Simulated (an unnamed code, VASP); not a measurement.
# Cu (Cu(100), 7 layers): VASP beside the unnamed code

Wanted: the spread between two codes on one cell, functional and k mesh. Of the first pair: The structure shown is the start of the unnamed-code relaxation below; VASP solves that cell, so the two are compared at the walk's first step.

Method: plane waves, with VASP 6.6.1 beside it; PBE, in the unnamed code.

**1. Set-up**

The cell holds 7 atoms: 7 Cu. Its edges and angles: a = 2.553 Å, b = 2.553 Å, c = 26.830 Å, α = 90.0°, β = 90.0°, γ = 90.0°. Vacuum lies along c.

**2. The unnamed code: relaxation, PBE**

The unnamed code runs on its default PAW (the set named soft_2) files.

The two programs are compared at the cell with which this relaxation starts, whose forces are those of its first step.

File input.yaml:

```yaml
crystal:
  lattice:
    - [2.5526554801, 0.0, 0.0]
    - [0.0, 2.5526554801, 0.0]
    - [0.0, 0.0, 26.83]
  atoms:
    - { symbol: Cu, position: [0.0, 0.0, 0.2981736862] }
    - { symbol: Cu, position: [0.5, 0.5, 0.3654491241] }
    - { symbol: Cu, position: [0.0, 0.0, 0.4327245621] }
    - { symbol: Cu, position: [0.5, 0.5, 0.5] }
    - { symbol: Cu, position: [0.0, 0.0, 0.5672754379] }
    - { symbol: Cu, position: [0.5, 0.5, 0.6345508759] }
    - { symbol: Cu, position: [0.0, 0.0, 0.7018263138] }
kpoints:
  mp_grid: { grid: [10, 10, 1] }
hamiltonian:
  xc: pbe
scf:
  occupations: { method: fermi_dirac, width: 0.1 }
  convergence: { dr2_threshold: 1.0e-08 }
efield:
  axis: 3
  dipole_correction: true
  ramp_position: 0.97
  ramp_width: 0.04
relax:
  f_tol: 0.01
  constraints: [{ sites: [2, 3, 4] }]
output:
  write_potential: true
  write_density: true
  volumetric_format: npy
```

The run is started by

```console
dft run input.yaml --threads 4 --pin off --max-ram 8192MiB --backend cpu --events-out ev --progress --plain --runs-dir out
```

Numbers of over 12 decimals in the logs are rounded to 6 here.

Output:

```text
Engine: dft, aarch64-unknown-linux-gnu
Pseudopotentials: kind: paw
Pseudopotential: Cu, paw, valence charge 19, recommended cutoff 420 eV (normal), Cu.paw
Functional definition: PBE
  parameter kappa = 0.804
  parameter beta = 0.066725
  exchange = pbe_x(kappa = kappa, mu = beta*pi^2/3)
  correlation = pbe_c(beta = beta)
Crystal: 7 atoms, lattice volume = 174.826 Å³
Basis set: ecut = 420 eV, 3437 PW (Γ), exchange–correlation on 36×36×360 points (8 copies of the dense FFT grid, shifted against one another)
Bands: 80, of which v1, the nominal top of the filled ones, is band 67 counted from 1 (66 counted from 0)
Symmetry: 8 space group operations
k-points: 21 of 100
Non-local potential: Cu, projectors of the file, l = 0: 3, l = 1: 2, l = 2: 3, l = 3: 1
PAW form: soft (Blöchl's): semilocal exchange-correlation on the pseudo side does not see the compensation charge
PAW one-centre angular grid: Cu, 590 points (default); XC on 64 Gauss nodes
Initial density: superposition of atomic densities (neutral atoms: chi_scale 0, normalization atom), corrected by the library's trained network
Initial wavefunctions: pseudopotential atomic-orbital guess
Functional: x = pbe(κ = 0.804, μ = 0.219515), c = pbe(β = 0.066725)
SCF iter   1: F=—  HF=-46375.026246 eV  |F-HF|=—  |Δ(HF+E_count)|=         —  Δρ=2.17e-3  dr2=3.34e-2  ethr=1.77e-3  p=0.000 e·Å  D=3.78e-4 V/Å  ΔV_dip=-0.01 eV  dr2_dipole=1.25e-4  V_vac-E_F(+/−)=4.44/4.46 eV  ⟨swp⟩=7.5  Hψ=6870  notcnv=0  defer=28
efield: sawtooth ramp at fractional position 0.9700 (set: `efield.ramp_position`, or a place that a band, a saddle search or an elastic batch's reference lends), width 0.0400; the density the first Hamiltonian is built on has a dipole p = 0.000 e·Å; the dipole correction subtracts the counter field D = 3.78e-4 V/Å, which shifts the + side's vacuum level by -0.01 eV against the − side's; the planar-averaged density in the ramp window peaks in size at 8.1e-5 e/Å³
preconditioner: auto → LDOS  [metal: Δε(μ)=0.026 eV  Ē_g=8.688 eV  σ=0.100 eV  W_gap=0.07  n_scr=50 (ndim 8)  ℏωp=24.6 eV  f_vac=0.495  D(μ)=2.33/eV (n_scr^D=12)  β→1.0]
SCF iter   2: F=—  HF=-46375.029253 eV  |F-HF|=—  |Δ(HF+E_count)|=   3.01e-3  Δρ=2.23e-3  dr2=8.32e-3  ethr=2.51e-5  p=-0.000 e·Å  D=-4.31e-5 V/Å  ΔV_dip=0.00 eV  dr2_dipole=9.35e-7  V_vac-E_F(+/−)=4.60/4.60 eV  ⟨swp⟩=2.6  Hψ=3202  notcnv=0  defer=63
SCF iter   3: F=—  HF=-46375.028697 eV  |F-HF|=—  |Δ(HF+E_count)|=   5.56e-4  Δρ=1.59e-3  dr2=2.76e-3  ethr=6.25e-6  p=0.000 e·Å  D=1.26e-5 V/Å  ΔV_dip=-0.00 eV  dr2_dipole=5.87e-8  V_vac-E_F(+/−)=4.55/4.55 eV  ⟨swp⟩=2.0  Hψ=2481  notcnv=0  defer=63
SCF iter   4: F=—  HF=-46375.028239 eV  |F-HF|=—  |Δ(HF+E_count)|=   4.58e-4  Δρ=2.86e-4  dr2=1.81e-4  ethr=2.07e-6  p=-0.000 e·Å  D=-3.50e-6 V/Å  ΔV_dip=0.00 eV  dr2_dipole=7.18e-8  V_vac-E_F(+/−)=4.56/4.56 eV  ⟨swp⟩=2.0  Hψ=2390  notcnv=0  defer=63
SCF iter   5: F=—  HF=-46375.028221 eV  |F-HF|=—  |Δ(HF+E_count)|=   1.76e-5  Δρ=1.18e-4  dr2=2.22e-5  ethr=1.36e-7  p=-0.000 e·Å  D=-1.19e-5 V/Å  ΔV_dip=0.00 eV  dr2_dipole=1.68e-9  V_vac-E_F(+/−)=4.57/4.57 eV  ⟨swp⟩=2.4  Hψ=2511  notcnv=0  defer=63
SCF iter   6: F=—  HF=-46375.028205 eV  |F-HF|=—  |Δ(HF+E_count)|=   1.69e-5  Δρ=3.29e-5  dr2=1.57e-6  ethr=1.67e-8  p=-0.000 e·Å  D=-1.56e-5 V/Å  ΔV_dip=0.00 eV  dr2_dipole=6.95e-11  V_vac-E_F(+/−)=4.57/4.57 eV  ⟨swp⟩=2.0  Hψ=2235  notcnv=0  defer=63
SCF iter   7: F=—  HF=-46375.028213 eV  |F-HF|=—  |Δ(HF+E_count)|=   8.83e-6  Δρ=2.11e-5  dr2=6.15e-7  ethr=1.18e-9  p=-0.000 e·Å  D=-1.71e-5 V/Å  ΔV_dip=0.00 eV  dr2_dipole=3.23e-10  V_vac-E_F(+/−)=4.57/4.57 eV  ⟨swp⟩=2.3  Hψ=2527  notcnv=0  defer=62
SCF iter   8: F=—  HF=-46375.028214 eV  |F-HF|=—  |Δ(HF+E_count)|=   5.34e-7  Δρ=1.52e-5  dr2=2.73e-7  ethr=4.62e-10  p=-0.000 e·Å  D=-1.68e-5 V/Å  ΔV_dip=0.00 eV  dr2_dipole=4.23e-12  V_vac-E_F(+/−)=4.57/4.57 eV  ⟨swp⟩=2.0  Hψ=2318  notcnv=0  defer=62
SCF iter   9: F=—  HF=-46375.028214 eV  |F-HF|=—  |Δ(HF+E_count)|=   3.60e-8  Δρ=3.85e-6  dr2=3.03e-8  ethr=2.05e-10  p=-0.000 e·Å  D=-1.67e-5 V/Å  ΔV_dip=0.00 eV  dr2_dipole=1.36e-11  V_vac-E_F(+/−)=4.57/4.57 eV  ⟨swp⟩=2.0  Hψ=2347  notcnv=0  defer=62
SCF iter  10: F=-46375.028214 eV  HF=-46375.028214 eV  |F-HF|=1.10e-8  |Δ(HF+E_count)|=   2.36e-8  Δρ=1.53e-6  dr2=4.85e-9  ethr=7.52e-12  p=-0.000 e·Å  D=-1.67e-5 V/Å  ΔV_dip=0.00 eV  dr2_dipole=2.67e-13  V_vac-E_F(+/−)=4.57/4.57 eV  ⟨swp⟩=9.2  Hψ=10927  notcnv=0
SCF 1 converged in 10 iterations: F = -46375.028214 eV  dr2 = 4.85e-9
  greatest PAW one-centre occupation: 1.000 electrons in one spin orbital (limit 2), on the Cu atom at site 6 (counted from 0), in its partial waves of l = 0
relax step   1: F+E_penalty+E_count = -46375.02821395 eV  Δ(F+E_penalty+E_count) = +0.000e0 eV  max|allowed force component| = 2.191e-1 eV/Å  Δτ_max = 0.0000 Å  (10 SCF iters, accepted)
Initial density: handed on by an earlier stage of this run
[...]
SCF iter   7: F=—  HF=-46375.034864 eV  |F-HF|=—  |Δ(HF+E_count)|=   6.14e-8  Δρ=7.30e-6  dr2=7.37e-8  ethr=4.26e-10  p=-0.000 e·Å  D=-1.50e-5 V/Å  ΔV_dip=0.00 eV  dr2_dipole=3.99e-14  V_vac-E_F(+/−)=4.56/4.56 eV  ⟨swp⟩=2.2  Hψ=2682  notcnv=0  defer=95
SCF iter   8: F=—  HF=-46375.034864 eV  |F-HF|=—  |Δ(HF+E_count)|=   2.23e-8  Δρ=4.24e-6  dr2=3.38e-8  ethr=5.54e-11  p=-0.000 e·Å  D=-1.50e-5 V/Å  ΔV_dip=0.00 eV  dr2_dipole=6.28e-15  V_vac-E_F(+/−)=4.56/4.56 eV  ⟨swp⟩=2.1  Hψ=2294  notcnv=0  defer=95
SCF iter   9: F=—  HF=-46375.034864 eV  |F-HF|=—  |Δ(HF+E_count)|=   3.61e-9  Δρ=2.32e-6  dr2=1.26e-8  ethr=2.54e-11  p=-0.000 e·Å  D=-1.50e-5 V/Å  ΔV_dip=0.00 eV  dr2_dipole=1.51e-15  V_vac-E_F(+/−)=4.56/4.56 eV  ⟨swp⟩=2.0  Hψ=2084  notcnv=0  defer=95
SCF iter  10: F=-46375.034864 eV  HF=-46375.034864 eV  |F-HF|=3.72e-9  |Δ(HF+E_count)|=   1.63e-9  Δρ=6.32e-7  dr2=6.74e-10  ethr=7.52e-12  p=-0.000 e·Å  D=-1.50e-5 V/Å  ΔV_dip=0.00 eV  dr2_dipole=4.70e-14  V_vac-E_F(+/−)=4.56/4.56 eV  ⟨swp⟩=8.1  Hψ=10385  notcnv=0
SCF 3 converged in 10 iterations: F = -46375.034864 eV  dr2 = 6.74e-10
relax step   3: F+E_penalty+E_count = -46375.03486403 eV  Δ(F+E_penalty+E_count) = -2.763e-3 eV  max|allowed force component| = 2.575e-3 eV/Å  Δτ_max = 0.0182 Å  (10 SCF iters, accepted)
NSCF: frozen V_eff on 21 k-points
the band table was solved once a step of the walk had ended and its energy, with any forces and stress, was formed, with the checks that follow a solve (8241 applications of the Hamiltonian). They found nothing against the state; the energy, forces and stress were not computed again (output.eigenvalues in the input reference)
WARN: The output density's exchange-correlation potential varies sharply where the density is thin. Do not read a vacuum level from v_tot or v_xc, or from such a field of the output density. On a cell that repeats whose density bears no net charge and no dipole along the vacuum's axis use v_es (v_loc + v_h of the components); under efield.dipole_correction with no amplitude use v_es + v_field, which holds any externa [...]
SCF converged after 10 iterations
Free energy (F): -46375.034864 eV
Harris-Foulkes:  -46375.034864 eV  (|F-HF|=3.72e-9)
Internal energy: -46374.959177 eV  (E = F + TS)
E sigma→0 (E₀):  -46374.997020 eV
Entropy (-TS):   -0.075687 eV (-10.812 meV/atom)
Fermi energy:    5.555013 eV
Dipole field:    D = -0.000015 V/Å  (p = -0.000014 e·Å, saw-weighted, corrected)
Work function:   Φ+ = 4.5567 eV   Φ− = 4.5563 eV
Levels:          The Fermi level and band energies are counted from a zero that moves with the ramp; work functions are not
--- Per-component energies (eV) ---
  E_band       = -3987.370288
  E_kinetic    = 2098.333547
  E_local      = -339002.567870  (includes V_loc(G=0)·N_el)
  E_nonlocal   = 2735.827050
  E_hartree    = 167080.586120
  E_xc         = -624.025785
  E_vxc        = -805.015513  (∫ρ·V_xc dr)
  E_paw        = -11646.738767  (= ΣΔE_a)
  E_vpaw       = -3175.126952  (= ΣTr[D̂ρ^β])
  E_aug_tail   = 0.001912  (compensation charges beyond the density's cutoff)
  E_efield     = 0.000000  (sawtooth field / dipole correction)
  E_vefield    = 0.000525  (∫n·V_field dr)
  E_ewald      = 132983.624616
  E_smearing   = -0.075687  (= −TS)
  E_closure    = 0.000000  (closes the sum)
  Σ components = -46375.034864   (vs F -46375.034864, Δ=0.00e0)
--- Forces (eV/Å), atoms counted from 1 ---
  atom   1  Cu     0.00000000     0.00000000    -0.00257430
  atom   2  Cu     0.00000000     0.00000000     0.00065193
  atom   3  Cu    -0.00000000     0.00000000    -0.09583077
  atom   4  Cu    -0.00000000     0.00000000    -0.00000016
  atom   5  Cu     0.00000000     0.00000000     0.09582980
  atom   6  Cu     0.00000000     0.00000000    -0.00065183
  atom   7  Cu    -0.00000000     0.00000000     0.00257526
  max |Σ_I F_I| component: 5.23e-8 eV/Å
--- Band table (eV; the first three rows and the last of 21) ---
  k-point 0: bands = [... 63 lower, 4.0438, 4.1157, 4.1173, 4.1344, 4.1344, 4.4582, 5.9364, 6.8022, ... 9 higher]
  k-point 1: bands = [... 63 lower, 3.9918, 4.0385, 4.0461, 4.1090, 4.1484, 4.9814, 6.3828, 7.3253, ... 9 higher]
  k-point 2: bands = [... 63 lower, 3.9654, 4.0285, 4.1072, 4.1205, 4.5283, 5.8377, 7.3706, 8.5193, ... 9 higher]
  k-point 20: bands = [... 63 lower, 7.4978, 7.4978, 8.5606, 8.5606, 9.9648, 9.9648, 11.6893, 11.6893, ... 9 higher]
--- Relaxed structure (3 steps of the walk, 3 accepted, 0 SCFs on fresh bases) ---
  F+E_penalty+E_count = -46375.03486403 eV   max|allowed force component| = 2.575e-3 eV/Å
  atoms:
    - { symbol: Cu, position: [0.0, 0.0, 0.298300] }
    - { symbol: Cu, position: [0.5, 0.5, 0.364381] }
    - { symbol: Cu, position: [0.0, 0.0, 0.4327245621] }
    - { symbol: Cu, position: [0.5, 0.5, 0.5] }
    - { symbol: Cu, position: [0.0, 0.0, 0.567275] }
    - { symbol: Cu, position: [0.5, 0.5, 0.635619] }
    - { symbol: Cu, position: [0, 0.0, 0.701700] }
```

It took 30 s on 4 threads of Arm Neoverse V1, shared host; peak memory 0.68 GiB.

The column dr2 measures how far the density is from self-consistency, as an energy; F and HF (Harris–Foulkes) agree once it is small.

**3. VASP: single point, PBE, start cell, pair 1**

The same cell, functional, mesh and smearing now go to VASP, with its own data sets.

Lines of VASP's logs that name or quote its potential files are left out.

File INCAR:

```
SYSTEM = Cu
PREC = Accurate
ENCUT = 520
EDIFF = 1E-06
NELM = 120
ISMEAR = -1
SIGMA = 0.1
LREAL = .FALSE.
ALGO = Normal
GGA = PE
NBANDS = 47
LASPH = .TRUE.
LORBIT = 11
LWAVE = .FALSE.
LCHARG = .FALSE.
ISIF = 2
LDIPOL = .TRUE.
IDIPOL = 3
DIPOL = 0.5 0.5 0.5
LVHAR = .TRUE.
GGA_COMPAT = .FALSE.
NELMDL = -8
KPAR = 2
```

File POSCAR:

```
Cu
1.0
    2.5526554801      0.0000000000      0.0000000000
    0.0000000000      2.5526554801      0.0000000000
    0.0000000000      0.0000000000     26.8300000000
Cu
7
Direct
    0.0000000000      0.0000000000      0.2981736862
    0.5000000000      0.5000000000      0.3654491241
    0.0000000000      0.0000000000      0.4327245621
    0.5000000000      0.5000000000      0.5000000000
    0.0000000000      0.0000000000      0.5672754379
    0.5000000000      0.5000000000      0.6345508759
    0.0000000000      0.0000000000      0.7018263138
```

File KPOINTS:

```
Automatic mesh
0
Gamma
10 10 1
0 0 0
```

PAW data sets: Cu (PBE family, release 64).

The run is started by

```console
mpirun -np 2 vasp_std
```

Output:

```text
[banner, memory and clock lines left out]
running    2 mpi-ranks, on    1 nodes
 distrk:  each k-point on    1 cores,    2 groups
 distr:  one band on    1 cores,    1 groups

 POSCAR found type information on POSCAR Cu
 POSCAR found :  1 types and       7 ions
 LDA part: xc-table for (Slater+PW92), standard interpolation
 POSCAR, INCAR and KPOINTS ok, starting setup
 FFT: planning ... GRIDC
 FFT: planning ... GRID_SOFT
 FFT: planning ... GRID
 WAVECAR not read
 entering main loop
       N       E                     dE             d eps       ncg     rms          rms(c)
DAV:   1     0.691604912277E+03    0.69160E+03   -0.34035E+04  1974   0.228E+03
DAV:   2     0.505845245892E+02   -0.64102E+03   -0.62262E+03  1974   0.442E+02
DAV:   3    -0.279176461749E+02   -0.78502E+02   -0.73275E+02  2079   0.208E+02
DAV:   4    -0.306950923558E+02   -0.27774E+01   -0.27583E+01  2191   0.521E+01
DAV:   5    -0.307627570938E+02   -0.67665E-01   -0.67615E-01  2344   0.647E+00
DAV:   6    -0.307657017799E+02   -0.29447E-02   -0.29444E-02  2491   0.115E+00
DAV:   7    -0.307658591586E+02   -0.15738E-03   -0.15738E-03  2694   0.228E-01
DAV:   8    -0.307658647080E+02   -0.55493E-05   -0.55493E-05  2209   0.348E-02    0.195E+01
DAV:   9    -0.274854170964E+02    0.32804E+01   -0.66181E+01  2157   0.127E+02    0.102E+01
DAV:  10    -0.249523557942E+02    0.25331E+01   -0.11866E+01  2336   0.736E+01    0.290E+00
DAV:  11    -0.249666733188E+02   -0.14318E-01   -0.26031E+00  2437   0.456E+01    0.114E+00
DAV:  12    -0.249733573052E+02   -0.66840E-02   -0.55793E-01  2463   0.142E+01    0.162E+00
DAV:  13    -0.249587810281E+02    0.14576E-01   -0.14914E-01  2210   0.122E+01    0.117E+00
DAV:  14    -0.249353741370E+02    0.23407E-01   -0.11615E-01  2339   0.773E+00    0.214E-01
[...]
DAV:  21    -0.249355040665E+02   -0.29207E-04   -0.18170E-05  2429   0.747E-02    0.445E-03
DAV:  22    -0.249355437233E+02   -0.39657E-04   -0.12059E-05  2112   0.557E-02    0.469E-03
DAV:  23    -0.249355671427E+02   -0.23419E-04   -0.44102E-06  1469   0.402E-02    0.159E-03
DAV:  24    -0.249355772606E+02   -0.10118E-04   -0.18456E-06  1396   0.163E-02    0.177E-03
DAV:  25    -0.249355852897E+02   -0.80291E-05   -0.12018E-06  1356   0.831E-03    0.107E-03
DAV:  26    -0.249355937744E+02   -0.84848E-05   -0.67914E-07  1266   0.962E-03    0.944E-04
DAV:  27    -0.249355969557E+02   -0.31813E-05   -0.18265E-07  1190   0.657E-03    0.729E-04
DAV:  28    -0.249355976354E+02   -0.67963E-06   -0.73380E-08  1176   0.404E-03
   1 F= -.24935598E+02 E0= -.24898162E+02  d E =-.748722E-01
```

Hardware: 2 MPI ranks of Intel Xeon Platinum 8488C (Sapphire Rapids), shared host.

[end of part 1 of 2]

[Lines on the potential files, build, host, timing and source positions are cut from VASP's logs without a mark.]

[Logs are printed without paths, hosts, clocks, repeated set-up lines and the standing remarks that a program may print on its own settings, such as how far it seeks lower states.]

[Hosts, paths, dates, database ids (printed as entryN), source tags and the programs' standing remarks are cut or masked in the printed files.]

[VASP runs that did not converge can be left out without a line of their own.]
